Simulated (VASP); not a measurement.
VASP runs on Co (a trial cell in the simple-cubic structure, space group Pm-3m) share one base input (PBE GGA, plane waves, VASP's PBE PAW potentials (set 64)) and change the settings named in each case.

File POSCAR:
```
Co
1.0
  2.3170220000   0.0000000000   0.0000000000
  0.0000000000   2.3170220000   0.0000000000
  0.0000000000   0.0000000000   2.3170220000
Co
1
Direct
  0.0000000000   0.0000000000   0.0000000000
```

**INCAR**
```
SYSTEM=Co
PREC=Accurate; ENCUT=400; LREAL=F
LASPH=T
EDIFF=1E-6; NELM=100; ALGO=Normal
LMAXMIX=4
ISMEAR=1; SIGMA=0.1
GGA=PE
ISPIN=2; MAGMOM=3.0
ISIF=2
LWAVE=F; LCHARG=F; LORBIT=10
```

File KPOINTS:
```
Automatic mesh
0
Gamma
14 14 14
0 0 0
```

POTCAR, in this order: Co (PBE.64 set). Program: vasp_std.

```json
[
 {"change": "base run", "pressure (GPa)": "3.38", "electronic steps": "13"},
 {"change": "AMIX = 0.05, BMIX = 1.0, IMIX = 1", "pressure (GPa)": "4.38", "electronic steps": "90"},
 {"change": "AMIX = 1.0, BMIX = 1.0, IMIX = 4", "pressure (GPa)": "3.40", "electronic steps": "19"},
 {"change": "AMIX = 0.6, BMIX = 0.0001, IMIX = 1 (crashed)", "pressure (GPa)": "-", "electronic steps": "27"},
 {"change": "AMIX = 0.6, BMIX = 0.0001, IMIX = 4", "pressure (GPa)": "3.38", "electronic steps": "15"},
 {"change": "AMIX = 0.05, BMIX = 3.0, IMIX = 1 (not converged)", "pressure (GPa)": "3.99", "electronic steps": "100"}
]
```

Problem. Mixing settings should not change the converged result. Which run met the energy criterion but still gives a pressure that should not be trusted, and why?

Solution. 
- AMIX = 0.05, BMIX = 1.0, IMIX = 1. Its 4.38 GPa is a numerical artefact: the other converged runs agree on 3.38 to 3.40 GPa. With such slow mixing the energy changes little from step to step, so the run can stop before the density is self-consistent, and the pressure is more sensitive to that than the energy.

Left out are runs that ran out of time, are held back, or changed the cell or the kind of run, fixed moments of cells without a moment, rows past the twelfth, gaps on odd meshes, pressures of charged cells and columns that move by less than the noise.

The structure was generated: Co was put into the simple-cubic type (Pm-3m), which need not be its known phase. The cell was not relaxed at this level. The spin order is the one that the start imposed; others were not tried in this run.
